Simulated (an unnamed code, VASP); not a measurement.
## Two plane-wave programs on Ta2S2N

```
CELL_PARAMETERS angstrom
3.28335 0.00000 0.00000
-1.64168 2.84347 0.00000
0.00000 0.00000 36.37143
ATOMIC_POSITIONS crystal
Ta 0.33333 0.66667 0.49871
Ta 0.66667 0.33333 0.43609
N 0.00000 0.00000 0.46740
S 0.66667 0.33333 0.54244
S 0.33333 0.66667 0.39236
```

The cell was built by a generator and needn't be a form met in nature.

Alike in both runs: functional PBE; dispersion D3(BJ); k mesh 12 × 12 × 1; occupations gaussian, width 0.1 eV; no spin polarisation.

The unnamed code relaxed the structure, and its values are those at the end. VASP's run is a single point on that final structure, the one shown.

```csv
,VASP,unnamed code
version,VASP 6.6.1,unnamed code
potentials or method,"VASP PAW PBE potentials, release 64 (Ta_pv, N, S)","scalar-relativistic, plane waves, PAW"
plane-wave cutoff (eV),520,420
valence electrons in the cell,39,43
```

```tsv
	VASP	unnamed code	unnamed code less VASP
gap on the k mesh at the Fermi level (eV)	none	none	-
rms of the force components (eV/Å)	0.013	0.002	-0.0111
```

A gap of «none» marks a metal or a gap that the smearing closes. The two sets of potentials don't hold the same shells in valence.

The runs have no spin-orbit coupling, so splittings on Ta are missing.
